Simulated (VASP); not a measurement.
These are LDA (Ceperley-Alder, Perdew-Zunger), VASP's LDA PAW potentials (set 64) (plane waves; VASP) values and carry that method's errors.

VASP input:

**INCAR**
```
! general
SYSTEM   =  HfPbO3
PREC     =  Accurate
ENCUT    =  520
LREAL    =  .FALSE.
LASPH    =  .TRUE.

! electronic loop
EDIFF    =  1E-7
NELM     =  100
ALGO     =  Normal
LMAXMIX  =  6

! smearing
ISMEAR   =  -5

! ions
ISIF     =  2

! output
LWAVE    =  .FALSE.
LCHARG   =  .TRUE.
LORBIT   =  11
NEDOS    =  601

! other
LEFG     =  .TRUE.
```

**KPOINTS**
```
Automatic mesh
0
Gamma
6 6 6
0 0 0
```

**POSCAR**
```
HfPbO3
1
    4.0746781124     0.0000000000     0.0000000000
    0.0000000000     4.0746781124     0.0000000000
    0.0000000000     0.0000000000     4.0746781124
Hf Pb O
1 1 3
Direct
  0.5000000000   0.5000000000   0.5000000000
  0.0000000000   0.0000000000   0.0000000000
  0.0000000000   0.5000000000   0.5000000000
  0.5000000000   0.0000000000   0.5000000000
  0.5000000000   0.5000000000   0.0000000000
```

POTCAR, in this order: Hf_pv Pb_d O (LDA.64 set). Program: vasp_std.

The run wrote:

**OUTCAR**
```
 ion  position               nearest neighbor table
   1  0.500  0.500  0.500-   3 2.04   4 2.04   5 2.04   5 2.04   4 2.04   3 2.04   2 3.53   2 3.53
                             2 3.53   2 3.53   2 3.53   2 3.53   2 3.53   2 3.53
   2  0.000  0.000  0.000-   3 2.88   4 2.88   5 2.88   3 2.88   4 2.88   3 2.88   5 2.88   3 2.88
                             4 2.88   5 2.88   4 2.88   5 2.88   1 3.53   1 3.53   1 3.53   1 3.53
   3  0.000  0.500  0.500-   1 2.04   1 2.04   2 2.88   2 2.88   2 2.88   2 2.88
   4  0.500  0.000  0.500-   1 2.04   1 2.04   2 2.88   2 2.88   2 2.88   2 2.88
   5  0.500  0.500  0.000-   1 2.04   1 2.04   2 2.88   2 2.88   2 2.88   2 2.88
  LATTYP: Found a simple cubic cell.
 ALAT       =     4.0746781124
 Subroutine PRICEL returns:
 Original cell was already a primitive cell.
 Subroutine GETGRP returns: Found 48 space group operations
The static configuration has the point symmetry O_h .
The dynamic configuration has the point symmetry O_h .
 Subroutine INISYM returns: Found 48 space group operations
 Subroutine IBZKPT returns following result:
 Found     20 irreducible k-points:

 Following reciprocal coordinates:
            Coordinates               Weight
  0.000000  0.000000  0.000000      1.000000
  0.166667  0.000000  0.000000      6.000000
  0.333333  0.000000  0.000000      6.000000
  0.500000  0.000000  0.000000      3.000000
  0.166667  0.166667  0.000000     12.000000
  0.333333  0.166667  0.000000     24.000000
  0.500000  0.166667  0.000000     12.000000
  0.333333  0.333333  0.000000     12.000000
  0.500000  0.333333  0.000000     12.000000
  0.500000  0.500000  0.000000      3.000000
  0.166667  0.166667  0.166667      8.000000
  0.333333  0.166667  0.166667     24.000000
  0.500000  0.166667  0.166667     12.000000
  0.333333  0.333333  0.166667     24.000000
  0.500000  0.333333  0.166667     24.000000
  0.500000  0.500000  0.166667      6.000000
  0.333333  0.333333  0.333333      8.000000
  0.500000  0.333333  0.333333     12.000000
  0.500000  0.500000  0.333333      6.000000
...
```

OSZICAR:
```
       N       E                     dE             d eps       ncg     rms          rms(c)
DAV:   1     0.436582156790E+03    0.43658E+03   -0.22470E+04  1008   0.188E+03
DAV:   2    -0.822462269609E+01   -0.44481E+03   -0.43534E+03  1168   0.495E+02
DAV:   3    -0.513412286344E+02   -0.43117E+02   -0.42651E+02  1210   0.154E+02
DAV:   4    -0.527885228658E+02   -0.14473E+01   -0.14432E+01  1326   0.294E+01
DAV:   5    -0.528228447680E+02   -0.34322E-01   -0.34291E-01  1286   0.435E+00    0.727E+01
DAV:   6    -0.454670745340E+02    0.73558E+01   -0.43770E+01  1322   0.424E+01    0.606E+01
DAV:   7    -0.452261185014E+02    0.24096E+00   -0.29782E+00  1155   0.110E+01    0.337E+01
DAV:   8    -0.451454317701E+02    0.80687E-01   -0.25990E-01  1479   0.616E+00    0.495E+00
DAV:   9    -0.451384822642E+02    0.69495E-02   -0.82329E-02  1186   0.170E+00    0.124E+00
DAV:  10    -0.451377709503E+02    0.71131E-03   -0.76686E-03  1376   0.121E+00    0.878E-02
DAV:  11    -0.451377799241E+02   -0.89738E-05   -0.67194E-04  1423   0.228E-01    0.125E-01
DAV:  12    -0.451377691798E+02    0.10744E-04   -0.13627E-04  1493   0.137E-01    0.150E-02
DAV:  13    -0.451377694848E+02   -0.30501E-06   -0.12705E-05  1203   0.280E-02    0.988E-03
DAV:  14    -0.451377696038E+02   -0.11902E-06   -0.30399E-07   990   0.487E-03    0.126E-02
DAV:  15    -0.451377694734E+02    0.13044E-06   -0.50250E-07  1056   0.107E-02    0.253E-03
DAV:  16    -0.451377694750E+02   -0.16726E-08   -0.79469E-08   571   0.201E-03
   1 F= -.45137769E+02 E0= -.45137769E+02  d E =0.000000E+00
```

### OUTCAR
```
------------------------ aborting loop because EDIFF is reached ----------------------------------------
  FORCE on cell =-STRESS in cart. coord.  units (eV):
  Direction    XX          YY          ZZ          XY          YZ          ZX
  --------------------------------------------------------------------------------------
  Total        0.0450300      0.0450300      0.0450300     -0.0000000     -0.0000000      0.0000000
  in kB        1.0664311      1.0664311      1.0664311     -0.0000000     -0.0000000      0.0000000
  external PRESSURE =       1.0664311 kB  Pullay stress =       0.0000000 kB
  volume of cell :       67.65
      direct lattice vectors                 reciprocal lattice vectors
     4.074678112  0.000000000  0.000000000     0.245418159  0.000000000  0.000000000
     0.000000000  4.074678112  0.000000000     0.000000000  0.245418159  0.000000000
     0.000000000  0.000000000  4.074678112     0.000000000  0.000000000  0.245418159
 POSITION                                       TOTAL-FORCE (eV/Angst)
 -----------------------------------------------------------------------------------
      2.03734      2.03734      2.03734         0.000000      0.000000      0.000000
      0.00000      0.00000      0.00000         0.000000      0.000000      0.000000
      0.00000      2.03734      2.03734         0.000000      0.000000      0.000000
      2.03734      0.00000      2.03734         0.000000      0.000000      0.000000
      2.03734      2.03734      0.00000         0.000000      0.000000      0.000000
 -----------------------------------------------------------------------------------
    total drift:                                0.000000      0.000000     -0.000000
  FREE ENERGIE OF THE ION-ELECTRON SYSTEM (eV)
  ---------------------------------------------------
  free  energy   TOTEN  =       -45.1377694750 eV

  energy  without entropy=      -45.1377694750  energy(sigma->0) =      -45.13776948

 total charge

# of ion       s       p       d       tot
------------------------------------------
    1        0.365   6.837   1.639   8.842
    2        1.521   0.347   9.847  11.715
    3        1.558   3.470   0.000   5.028
    4        1.558   3.470   0.000   5.028
    5        1.558   3.470   0.000   5.028
--------------------------------------------------
tot          6.562  17.594  11.487  35.642
```
(Selected blocks of OUTCAR.)

The structure comes from a computed database's HfPbO3 entry (Pm-3m); how it stands against other phases isn't given here. It was relaxed first, which changed the volume by -6 %.
